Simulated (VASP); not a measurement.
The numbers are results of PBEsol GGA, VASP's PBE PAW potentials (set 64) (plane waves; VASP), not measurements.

VASP ran on this input.

### KPOINTS
```
kpoints
0
Gamma
 7 6 3
```

### POSCAR
```
GeS
1
    3.6578673470    -0.0000000000     0.0000000000
   -0.0000000000     4.1552398578     0.0000000000
    0.0000000000     0.0000000000    10.3156912244
Ge S
4 4
Direct
  0.2500000000   0.3820624148   0.3799590683
  0.2500000000   0.1179375852   0.8799590683
  0.7500000000   0.6179375852   0.6200409317
  0.7500000000   0.8820624148   0.1200409317
  0.2500000000   0.4974657483   0.1480984248
  0.2500000000   0.0025342517   0.6480984248
  0.7500000000   0.5025342517   0.8519015752
  0.7500000000   0.9974657483   0.3519015752
```

INCAR:
```
SYSTEM = GeS
PREC = Accurate
ENCUT = 400
EDIFF = 1E-7
NELM = 100
ALGO = Normal
LREAL = .FALSE.
LASPH = .TRUE.
ISMEAR = -5
GGA = PS
LMAXMIX = 4
LWAVE = .FALSE.
LCHARG = .TRUE.
LORBIT = 11
NEDOS = 601
ISIF = 2
LEFG = .TRUE.
```

POTCAR, in this order: Ge_d S (PBE.64 set). Program: vasp_std.

What VASP printed:

File OSZICAR:
```
       N       E                     dE             d eps       ncg     rms          rms(c)
DAV:   1     0.853174408665E+03    0.85317E+03   -0.31802E+04  3872   0.332E+03
DAV:   2     0.130575866046E+03   -0.72260E+03   -0.69413E+03  3072   0.921E+02
DAV:   3    -0.279840633412E+02   -0.15856E+03   -0.15157E+03  3632   0.219E+02
DAV:   4    -0.399015218184E+02   -0.11917E+02   -0.11766E+02  3720   0.679E+01
DAV:   5    -0.402985010965E+02   -0.39698E+00   -0.39628E+00  3640   0.129E+01    0.133E+01
DAV:   6    -0.397106680791E+02    0.58783E+00   -0.12446E+00  4312   0.659E+00    0.848E+00
DAV:   7    -0.396770421693E+02    0.33626E-01   -0.53173E-01  4016   0.303E+00    0.119E+00
DAV:   8    -0.396658984042E+02    0.11144E-01   -0.72933E-02  4192   0.199E+00    0.397E-01
DAV:   9    -0.396661578708E+02   -0.25947E-03   -0.73580E-03  3496   0.421E-01    0.136E-01
DAV:  10    -0.396662040056E+02   -0.46135E-04   -0.56962E-04  4336   0.132E-01    0.608E-02
DAV:  11    -0.396662187450E+02   -0.14739E-04   -0.55171E-05  4208   0.527E-02    0.143E-02
DAV:  12    -0.396662186843E+02    0.60629E-07   -0.86383E-06  3880   0.152E-02    0.645E-03
DAV:  13    -0.396662189951E+02   -0.31075E-06   -0.17951E-06  3512   0.713E-03    0.214E-03
DAV:  14    -0.396662189451E+02    0.50013E-07   -0.23215E-07  2816   0.343E-03
   1 F= -.39666219E+02 E0= -.39666219E+02  d E =0.000000E+00
```

### OUTCAR
```
------------------------ aborting loop because EDIFF is reached ----------------------------------------
  FORCE on cell =-STRESS in cart. coord.  units (eV):
  Direction    XX          YY          ZZ          XY          YZ          ZX
  --------------------------------------------------------------------------------------
  Total       -0.0331577     -0.0884188     -0.0813353      0.0000000      0.0000000      0.0000000
  in kB       -0.3388233     -0.9035093     -0.8311272      0.0000000      0.0000000      0.0000000
  external PRESSURE =      -0.6911533 kB  Pullay stress =       0.0000000 kB
  volume of cell :      156.79
      direct lattice vectors                 reciprocal lattice vectors
     3.657867347  0.000000000  0.000000000     0.273383342  0.000000000  0.000000000
     0.000000000  4.155239858  0.000000000     0.000000000  0.240659994  0.000000000
     0.000000000  0.000000000 10.315691224     0.000000000  0.000000000  0.096939699
  FREE ENERGIE OF THE ION-ELECTRON SYSTEM (eV)
  ---------------------------------------------------
  free  energy   TOTEN  =       -39.6662189451 eV

  energy  without entropy=      -39.6662189451  energy(sigma->0) =      -39.66621895

 total charge

# of ion       s       p       d       tot
------------------------------------------
    1        1.304   0.813  10.047  12.164
    2        1.304   0.813  10.047  12.164
    3        1.304   0.813  10.047  12.164
    4        1.304   0.813  10.047  12.164
    5        1.350   2.318   0.000   3.668
    6        1.350   2.318   0.000   3.668
    7        1.350   2.318   0.000   3.668
    8        1.350   2.318   0.000   3.668
--------------------------------------------------
tot         10.616  12.525  40.186  63.328

 Electric field gradients after diagonalization (V/A^2)
 (convention: |V_zz| > |V_xx| > |V_yy|)
----------------------------------------------------------------------
 ion       V_xx      V_yy      V_zz     asymmetry (V_yy - V_xx)/ V_zz
----------------------------------------------------------------------
   1      45.707    21.891   -67.597       0.352
   2      45.707    21.891   -67.597       0.352
   3      45.707    21.891   -67.597       0.352
   4      45.707    21.891   -67.597       0.352
   5      23.971    21.557   -45.528       0.053
   6      23.971    21.557   -45.528       0.053
   7      23.971    21.557   -45.528       0.053
   8      23.971    21.557   -45.528       0.053
```
(Selected blocks of OUTCAR.)

The compound is GeS in the sg62 structure. It was relaxed first.
